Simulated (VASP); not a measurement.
These are PBE GGA with D3 dispersion (Becke-Johnson damping), VASP's PBE PAW potentials (set 64) (plane waves; VASP) values and carry that method's errors.

The input files of a VASP run:

File POSCAR:
```
TlCl
1
    3.9164299914     0.0000000000     0.0000000000
    0.0000000000     3.9164299914     0.0000000000
    0.0000000000     0.0000000000     3.9164299914
Tl Cl
1 1
Direct
  0.0000000000   0.0000000000   0.0000000000
  0.5000000000   0.5000000000   0.5000000000
```

### KPOINTS
```
k-points along high-symmetry lines
15
Line-mode
Reciprocal
  0.000000   0.000000   0.000000 ! GAMMA
  0.000000   0.500000   0.000000 ! X

  0.000000   0.500000   0.000000 ! X
  0.500000   0.500000   0.000000 ! M

  0.500000   0.500000   0.000000 ! M
  0.000000   0.000000   0.000000 ! GAMMA

  0.000000   0.000000   0.000000 ! GAMMA
  0.500000   0.500000   0.500000 ! R

  0.500000   0.500000   0.500000 ! R
  0.000000   0.500000   0.000000 ! X

  0.500000   0.500000   0.500000 ! R
  0.500000   0.500000   0.000000 ! M
```

### INCAR
```
! general
SYSTEM =TlCl
PREC   =Accurate
ENCUT  =520
LREAL  =.FALSE.
LASPH  =.TRUE.
ICHARG =11

! electronic loop
EDIFF  =1E-7
NELM   =100
ALGO   =Normal
LMAXMIX=4

! smearing
ISMEAR =0
SIGMA  =0.05

! functional
GGA    =PE
IVDW   =12

! output
LWAVE  =.FALSE.
LCHARG =.FALSE.
LORBIT =11
```

POTCAR, in this order: Tl_d Cl (PBE.64 set). Program: vasp_std. Read from the step before: CHGCAR.

Output of the run:

### OSZICAR
```
       N       E                     dE             d eps       ncg     rms          rms(c)
DAV:   1     0.975532716483E+02    0.97553E+02   -0.10187E+04  2600   0.125E+03
DAV:   2    -0.188088293418E+01   -0.99434E+02   -0.95948E+02  3186   0.256E+02
DAV:   3    -0.583041145308E+01   -0.39495E+01   -0.39435E+01  2748   0.451E+01
DAV:   4    -0.586061621201E+01   -0.30205E-01   -0.30203E-01  3066   0.466E+00
DAV:   5    -0.586101368453E+01   -0.39747E-03   -0.39746E-03  2928   0.521E-01
DAV:   6    -0.586102145737E+01   -0.77728E-05   -0.77729E-05  3042   0.719E-02
DAV:   7    -0.586102164887E+01   -0.19150E-06   -0.19147E-06  3030   0.107E-02
DAV:   8    -0.586102165351E+01   -0.46443E-08   -0.46598E-08  2298   0.176E-03
   1 F= -.63960326E+01 E0= -.63960326E+01  d E =-.307803E-12
```

**OUTCAR**
```
 val. band max:        2.0270134980   @ k =   0.0000   0.5000   0.0000

 cond. band min:       4.2597002966   @ k =   0.0000   0.5000   0.0000



 k-point     1 :       0.0000    0.0000    0.0000
  band No.  band energies     occupation
      1     -11.3744      2.00000
      2      -7.7936      2.00000
      3      -7.7936      2.00000
      4      -7.5893      2.00000
      5      -7.5893      2.00000
      6      -7.5893      2.00000
      7      -2.3824      2.00000
      8       0.7865      2.00000
      9       0.7865      2.00000
     10       0.7865      2.00000
     11       9.6094      0.00000
     12       9.6094      0.00000
     13       9.6094      0.00000
     14      10.0185      0.00000

 k-point     2 :       0.0000    0.0357    0.0000
  band No.  band energies     occupation
      1     -11.3720      2.00000
      2      -7.7934      2.00000
      3      -7.7916      2.00000
      4      -7.5900      2.00000
      5      -7.5900      2.00000
      6      -7.5892      2.00000
      7      -2.3911      2.00000
      8       0.7909      2.00000
      9       0.7909      2.00000
     10       0.7940      2.00000
     11       9.3467      0.00000
     12       9.5968      0.00000
     13       9.5968      0.00000
     14      10.0266      0.00000

 k-point     3 :       0.0000    0.0714    0.0000
  band No.  band energies     occupation
      1     -11.3648      2.00000
      2      -7.7930      2.00000
      3      -7.7862      2.00000
      4      -7.5924      2.00000
      5      -7.5924      2.00000
      6      -7.5890      2.00000
      7      -2.4166      2.00000
      8       0.8039      2.00000
      9       0.8039      2.00000
     10       0.8165      2.00000
     11       8.9131      0.00000
     12       9.5594      0.00000
     13       9.5594      0.00000
     14      10.0511      0.00000

 k-point     4 :       0.0000    0.1071    0.0000
  band No.  band energies     occupation
      1     -11.3532      2.00000
...
```

The density is held fixed in this step, so its total energy and stress have no physical meaning. Unless said otherwise, spin-orbit coupling is left out, though it shifts the bands of the heavy elements here.

The compound is TlCl in the CsCl type structure. It was relaxed first, which changed the volume by +6 %.
